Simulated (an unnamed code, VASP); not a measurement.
## LiAlF4 in two plane-wave programs

Wanted: the spread between two codes on one cell, functional and k mesh. The cell is generated by rule, not measured, and may not be a known phase. The cell is taken from a series of runs on this material, whose earlier steps may have relaxed, scaled, displaced or heated it; both programs get it as it stands.

Program: the unnamed code. Level of theory: plane waves, with VASP 6.6.1 beside it; PBEsol. Results are calculated unless marked as measured.

The structure was built from a prototype and need not be the compound's stable phase.

## 1. The structure

It takes space group P4/mmm (No. 123, tetragonal). The conventional cell has a = 3.566 Å, b = 3.566 Å, c = 6.060 Å, α = 90.00°, β = 90.00°, γ = 90.00°. Nearest to Li lie 8 F at 2.81 Å. Nearest to Al lie 6 F at 1.78 to 1.79 Å. Nearest to F lie 2 Al at 1.78 Å. Nearest to F lie 1 Al at 1.79 Å. Farther neighbours and most contacts between anions are not listed.

As a file:

```cif
data_structure
_symmetry_space_group_name_H-M 'P 1'
_symmetry_Int_Tables_number 1
_cell_length_a 3.5663
_cell_length_b 3.5663
_cell_length_c 6.0600
_cell_angle_alpha 90.000
_cell_angle_beta 90.000
_cell_angle_gamma 90.000
_cell_volume 77.07
loop_
_atom_site_label
_atom_site_type_symbol
_atom_site_fract_x
_atom_site_fract_y
_atom_site_fract_z
_atom_site_occupancy
Li1 Li 0.50000 0.50000 0.50000 1
Al2 Al 0.00000 0.00000 0.00000 1
F3 F 0.50000 0.00000 0.00000 1
F4 F 0.00000 0.50000 0.00000 1
F5 F 0.00000 0.00000 0.29535 1
F6 F 0.00000 0.00000 0.70465 1
```

## 2. The unnamed code: zone-centre phonons, PBEsol

The unnamed code runs on its default PAW (the set named soft_2) files.

Second derivatives magnify differences that forces hide, and they need a tight electronic threshold.

Contents of input.yaml:

```yaml
crystal:
  lattice:
    - [3.5663032145, 0.0, 0.0]
    - [0.0, 3.5663032145, 0.0]
    - [0.0, 0.0, 6.060049296]
  atoms:
    - { symbol: Li, position: [0.5, 0.5, 0.5] }
    - { symbol: Al, position: [0.0, 0.0, 0.0] }
    - { symbol: F, position: [0.5, 0.0, 0.0] }
    - { symbol: F, position: [0.0, 0.5, 0.0] }
    - { symbol: F, position: [0.0, 0.0, 0.2953455764] }
    - { symbol: F, position: [0.0, 0.0, 0.7046544236] }
kpoints:
  mp_grid: { grid: [6, 6, 4] }
hamiltonian:
  xc: pbesol
scf:
  occupations: { method: fixed }
output:
  eigenvalues: true
phonons:
  method: dfpt
  qmesh: [2, 2, 1]
  temperatures: { t_max: 1000, t_step: 50 }
  qpath:
    path:
      - [[0.0, 0.0, 0.0], [0.0, 0.5, 0.0], [0.5, 0.5, 0.0], [0.0, 0.0, 0.0], [0.0, 0.0, 0.5], [0.0, 0.5, 0.5], [0.5, 0.5, 0.5], [0.0, 0.0, 0.5]]
      - [[0.0, 0.5, 0.0], [0.0, 0.5, 0.5]]
      - [[0.5, 0.5, 0.0], [0.5, 0.5, 0.5]]
    npoints: 10
  non_analytic_term:
    high_frequency_dielectric_tensor: [[1.9023, 0.0, 0.0], [0.0, 1.9023, 0.0], [0.0, 0.0, 1.8479]]
    born_effective_charges:
      - { species: Li, tensor: [[1.1816, 0.0, 0.0], [0.0, 1.1816, 0.0], [0.0, 0.0, 1.2351]] }
      - { species: Al, tensor: [[2.9142, 0.0, 0.0], [0.0, 2.9142, 0.0], [0.0, 0.0, 2.5798]] }
      - { species: F, tensor: [[-1.6471, 0.0, 0.0], [0.0, -0.6832, 0.0], [0.0, 0.0, -0.683]] }
      - { species: F, tensor: [[-0.6832, 0.0, 0.0], [0.0, -1.6471, 0.0], [0.0, 0.0, -0.683]] }
      - { species: F, tensor: [[-0.8827, 0.0, 0.0], [0.0, -0.8827, 0.0], [0.0, 0.0, -1.2244]] }
      - { species: F, tensor: [[-0.8827, 0.0, 0.0], [0.0, -0.8827, 0.0], [0.0, 0.0, -1.2244]] }
    source: "zone-centre run at this cell"
```

Started as:

```sh
$ dft run input.yaml --threads 8 --pin off --max-ram 14336MiB --backend cpu --events-out ev --progress --plain --runs-dir out
```

Numbers of over 12 decimals in the logs are rounded to 6 here.

The log of the run:

```text
Warning: phonons: the dynamical matrix that this run interpolates holds no multipole term above the dipole-dipole one, and a site of this crystal is no centre of inversion, so its interpolated transverse optical and acoustic branches and sound speeds can stay off near Gamma, and the density of states and the thermodynamics with them. What a run solves at a wave vector of phonons.qpoints, Gamma apart, where the deck admits one, is free of this, and under fd what a larger phonons.supercell samples
Engine: dft, aarch64-unknown-linux-gnu
Pseudopotentials: kind: paw
Pseudopotential: Li, paw, valence charge 3, recommended cutoff 420 eV (normal), Li.paw
Pseudopotential: Al, paw, valence charge 3, recommended cutoff 420 eV (normal), Al.paw
Pseudopotential: F, paw, valence charge 7, recommended cutoff 420 eV (normal), F.paw
Functional definition: PBEsol
  exchange = pbesol_x
  correlation = pbesol_c
Crystal: 6 atoms, lattice volume = 77.075 Å³
Basis set: ecut = 420 eV, 1513 PW (Γ), exchange–correlation on 48×48×90 points (8 copies of the dense FFT grid, shifted against one another)
Bands: 23, of which v1, the nominal top of the filled ones, is band 17 counted from 1 (16 counted from 0)
Symmetry: 16 space group operations
k-points: 30 of 144
Non-local potential: Li, projectors of the file, l = 0: 3, l = 1: 2, l = 2: 1
Non-local potential: Al, projectors of the file, l = 0: 2, l = 1: 2, l = 2: 1
Non-local potential: F, projectors of the file, l = 0: 2, l = 1: 2, l = 2: 1
PAW form: soft (Blöchl's): semilocal exchange-correlation on the pseudo side does not see the compensation charge
PAW frozen core: Al, regenerated for the run's functional, and the local potential with it (the file was generated under x = pbe(κ = 0.804, μ = 0.219515), c = pbe(β = 0.066725))
PAW frozen core: F, regenerated for the run's functional, and the local potential with it (the file was generated under x = pbe(κ = 0.804, μ = 0.219515), c = pbe(β = 0.066725))
PAW one-centre angular grid: Li, 110 points (default); XC on 64 Gauss nodes
PAW one-centre angular grid: Al, 110 points (default); XC on 64 Gauss nodes
PAW one-centre angular grid: F, 110 points (default); XC on 64 Gauss nodes
Initial density: superposition of atomic densities (neutral atoms: chi_scale 0, normalization atom), corrected by the library's trained network
Initial wavefunctions: pseudopotential atomic-orbital guess
Functional: x = pbesol(κ = 0.804, μ = 0.123457), c = pbesol(β = 0.046)
SCF iter   1: F=—  HF=-3936.865293 eV  |F-HF|=—  |Δ(HF+E_count)|=         —  Δρ=1.16e-2  dr2=6.15e-2  ethr=1.77e-3  ⟨swp⟩=4.6  Hψ=2946  notcnv=0  defer=103
preconditioner: auto → none  [insulator: Δε(μ)=5.661 eV  Ē_g=17.695 eV  n_scr=16 (ndim 8)  ℏωp=23.9 eV  f_vac=0.238  ε∞_Penn≈2.8]
SCF iter   2: F=—  HF=-3936.848152 eV  |F-HF|=—  |Δ(HF+E_count)|=   1.71e-2  Δρ=4.19e-3  dr2=7.32e-3  ethr=1.81e-4  ⟨swp⟩=2.0  Hψ=1430  notcnv=0  defer=113
SCF iter   3: F=—  HF=-3936.845754 eV  |F-HF|=—  |Δ(HF+E_count)|=   2.40e-3  Δρ=5.25e-4  dr2=1.12e-4  ethr=2.15e-5  ⟨swp⟩=2.0  Hψ=1125  notcnv=0  defer=117
SCF iter   4: F=—  HF=-3936.845759 eV  |F-HF|=—  |Δ(HF+E_count)|=   4.94e-6  Δρ=2.75e-4  dr2=3.62e-5  ethr=3.29e-7  ⟨swp⟩=2.0  Hψ=1215  notcnv=0  defer=118
SCF iter   5: F=—  HF=-3936.845758 eV  |F-HF|=—  |Δ(HF+E_count)|=   6.84e-7  Δρ=5.84e-5  dr2=8.04e-7  ethr=1.06e-7  ⟨swp⟩=2.0  Hψ=1192  notcnv=0  defer=64
SCF iter   6: F=—  HF=-3936.845759 eV  |F-HF|=—  |Δ(HF+E_count)|=   8.56e-7  Δρ=1.04e-5  dr2=3.18e-8  ethr=2.36e-9  ⟨swp⟩=2.0  Hψ=996  notcnv=0  defer=48
SCF iter   7: F=—  HF=-3936.845759 eV  |F-HF|=—  |Δ(HF+E_count)|=   7.47e-8  Δρ=9.46e-7  dr2=3.50e-10  ethr=9.36e-11  ⟨swp⟩=2.0  Hψ=1150  notcnv=0  defer=48
SCF iter   8: F=-3936.845759 eV  HF=-3936.845759 eV  |F-HF|=2.82e-11  |Δ(HF+E_count)|=   1.60e-9  Δρ=1.25e-7  dr2=7.71e-12  ethr=1.00e-12  ⟨swp⟩=10.5  Hψ=4382  notcnv=0
SCF 1 converged in 8 iterations: F = -3936.845759 eV  dr2 = 7.71e-12
  greatest PAW one-centre occupation: 0.999 electrons in one spin orbital (limit 2), on the Li atom at site 0 (counted from 0), in its partial waves of l = 0
NSCF: frozen V_eff on 30 k-points
NSCF: frozen V_eff on 48 k-points
DFPT response loops at q = (0, 0, 0) (fractional): preconditioner auto → none (the input reference at scf.mixing.eps_inf says where Resta's filter doesn't serve); β = 0.50; Broyden in place of MSR1
NSCF: frozen V_eff on 96 k-points
DFPT response loops at q = (0, -0.5, 0) (fractional): mixed as the last ones told, above
NSCF: frozen V_eff on 96 k-points
DFPT response loops at q = (-0.5, -0.5, 0) (fractional): mixed as the last ones told, above
SCF converged after 8 iterations
Free energy (F): -3936.845759 eV
Harris-Foulkes:  -3936.845759 eV  (|F-HF|=2.82e-11)
Internal energy: -3936.845759 eV  (E = F + TS)
E sigma→0 (E₀):  -3936.845759 eV
Fermi energy:    -0.173979 eV
--- Per-component energies (eV) ---
  E_band       = -305.069385
  E_kinetic    = 876.743547
  E_local      = -3083.053845  (includes V_loc(G=0)·N_el)
  E_nonlocal   = 271.418533
  E_hartree    = 1180.201087
  E_xc         = -365.740176
  E_vxc        = -450.119174  (∫ρ·V_xc dr)
  E_paw        = -1250.481868  (= ΣΔE_a)
  E_vpaw       = -280.468931  (= ΣTr[D̂ρ^β])
  E_aug_tail   = 0.008308  (compensation charges beyond the density's cutoff)
  E_ewald      = -1566.130254
  E_core_change = 0.188910  (= ΣΔE_core)
  E_smearing   = -0.000000  (= −TS)
  E_closure    = -0.000000  (closes the sum)
  Σ components = -3936.845759   (vs F -3936.845759, Δ=0.00e0)
--- Band table (eV; the first three rows and the last of 30) ---
  k-point 0: bands = [... 13 lower, -0.7716, -0.7288, -0.7288, -0.5571, 5.6073, 8.8973, 10.6247, 13.3265, ... 2 higher]
  k-point 1: bands = [... 13 lower, -0.9628, -0.8806, -0.5351, -0.5351, 5.9392, 8.1440, 11.1628, 13.4689, ... 2 higher]
  k-point 2: bands = [... 13 lower, -1.0498, -1.0498, -0.4465, -0.4465, 6.5164, 7.3128, 11.5124, 13.4554, ... 2 higher]
  k-point 29: bands = [... 13 lower, -0.8823, -0.6321, -0.5027, -0.5027, 9.5210, 9.6805, 9.6805, 10.4026, ... 2 higher]
--- Phonons (Γ-DFPT): 9 representative perturbations + reference (Σ response iterations 32) ---
  ASR residual: 1.194e-2 → 0.000e0 eV/Å²; symmetrization residual: 2.149e-6 eV/Å²
  ASR residual per site (eV/Å²): 4.45e-5 1.19e-2 6.26e-3 6.26e-3 8.04e-4 8.04e-4
  Γ frequencies (cm⁻¹): -246.99 -246.99 -51.83 0.00 0.00 0.00 162.44 162.44 184.40 184.40 213.16 325.81 325.81 392.81 531.46 614.23 706.41 706.41
--- Phonons (arbitrary-q DFPT): 3 irreducible q on the 2×2×1 mesh ---
  q = [0.0000, 0.0000, 0.0000] (star 1, of the zone-centre solve; hermiticity 1.67e-7, symmetrization 7.42e-14): -246.99 -246.99 -51.83 -0.00 0.00 0.00 162.44 162.44 184.40 184.40 213.16 325.81 325.81 392.81 531.46 614.23 706.41 706.41
  q = [0.0000, -0.5000, 0.0000] (star 2, 15 solved perturbations on 48 of 144 k-point pairs; hermiticity 1.28e-7, symmetrization 2.92e-8): -237.55 -198.06 44.42 60.04 117.11 158.43 183.18 198.95 230.11 254.24 299.63 331.36 333.74 505.43 594.53 612.87 668.93 702.47
  q = [-0.5000, -0.5000, 0.0000] (star 1, 9 solved perturbations in 378 linear systems a pass and spin channel, the states on 48 of 144 k-point pairs; hermiticity 1.01e-7, symmetrization 5.03e-8): -198.34 -198.34 -134.94 -127.56 -127.56 -126.98 255.43 258.49 258.49 320.11 320.11 347.45 475.72 536.62 584.97 584.97 587.62 713.87
  sum rule: each row above includes the acoustic sum rule's correction from the zone centre's row sums; it moved no ω² by more than (10.97 cm⁻¹)²
  mesh force constants: q→R imaginary residual 3.58e-18; ASR residual 1.194e-2 → 0.000e0 eV/Å²; symmetrization residual 2.132e-14 eV/Å²
  interpolated dispersion: 94 rows × 18 modes
  density of states and harmonic sums: on the 18×18×10 q-mesh, interpolated from the force constants of a 2×2×1 supercell (with the dipole–dipole term of supplied tensors)
  largest difference from the sums on the solved wave vectors: F 8.98e-2 eV, S 1.22e-4 and C_V 3.07e-5 eV/K
  zero-point energy: 0.318216 eV/cell   skipped modes (ω ≤ 0): 1216, of them read as no rigid motion or as one in doubt: 1213 (3.637e0 modes/cell left out, lowest -246.99 cm⁻¹)   left out of the sums: 2.02e-1 of the cell's modes: C_V's classical limit lies that fraction below 3 k_B per atom; for a crystal, a wire or a layer, F and S can be off by more, and a phonons.interpolated_qmesh denser along its periods is the remedy for the sampling
```

Wall time 36 s (8 threads of Arm Neoverse V1, shared host); peak memory 0.61 GiB.

[end of part 1 of 3]

[Lines on the potential files, build, host, timing and source positions are cut from VASP's logs without a mark.]

[Logs are printed without paths, hosts, clocks, repeated set-up lines and the standing remarks that a program may print on its own settings, such as how far it seeks lower states.]

[Hosts, paths, dates, database ids (printed as entryN), source tags and the programs' standing remarks are cut or masked in the printed files.]

[VASP runs that did not converge can be left out without a line of their own.]
